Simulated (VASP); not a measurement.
Level of theory: PBE GGA with D3 dispersion (zero damping), VASP's PBE PAW potentials (set 64) (plane waves; VASP 6.6.1).

VASP input:

### POSCAR
```
HfS2
1
    1.8117959176    -3.1381223676    -0.0000000000
    1.8117959176     3.1381223676     0.0000000000
    0.0000000000    -0.0000000000     5.8197195038
Hf S
1 2
Direct
  1.0000000000   1.0000000000   0.0000000000
  0.3333330000   0.6666670000   0.2484695703
  0.6666670000   0.3333330000   0.7515304297
```

INCAR:
```
ALGO=Normal
EDIFF=1E-6
EDIFFG=-0.02
ENCUT=520
GGA=PE
IBRION=2
ISIF=3
ISMEAR=0
IVDW=11
LASPH=T
LCHARG=F
LMAXMIX=6
LREAL=F
LWAVE=F
NELM=100
NSW=60
PREC=Accurate
SIGMA=0.05
SYSTEM=HfS2
```

KPOINTS:
```
Automatic mesh
0
Gamma
6 6 4
0 0 0
```

POTCAR, in this order: Hf_pv S (PBE.64 set). Program: vasp_std.

Unless said otherwise, spin-orbit coupling is left out, though it shifts the bands of the heavy elements here.

Question: Estimate the energy per atom (σ→0), dispersion energy, volume per atom, band gap (on the k-mesh).

Answer: 
```
Property                          Result
------------------------  --------------
energy per atom (σ→0)     -7.841 eV/atom
dispersion energy              -0.646 eV
band gap (on the k-mesh)         1.00 eV
volume per atom           22.15 Å^3/atom
```

OSZICAR:
```
...
   7 F= -.23521982E+02 E0= -.23521982E+02  d E =-.195063E-03
       N       E                     dE             d eps       ncg     rms          rms(c)
DAV:   1    -0.228757515686E+02   -0.54284E-03   -0.29887E-03   727   0.332E-01    0.490E-02
DAV:   2    -0.228757366720E+02    0.14897E-04   -0.14418E-04   741   0.879E-02    0.351E-02
DAV:   3    -0.228757308381E+02    0.58339E-05   -0.67687E-06   930   0.193E-02    0.180E-02
DAV:   4    -0.228757271829E+02    0.36553E-05   -0.84454E-06   874   0.191E-02    0.647E-03
DAV:   5    -0.228757267405E+02    0.44235E-06   -0.46180E-07   409   0.541E-03
   8 F= -.23522032E+02 E0= -.23522032E+02  d E =-.493553E-04
```

The compound is HfS2 in the 1T layered structure. This run relaxes it. Symmetry was kept, so distortions that lower it aren't found. The start is the result of an earlier pass.
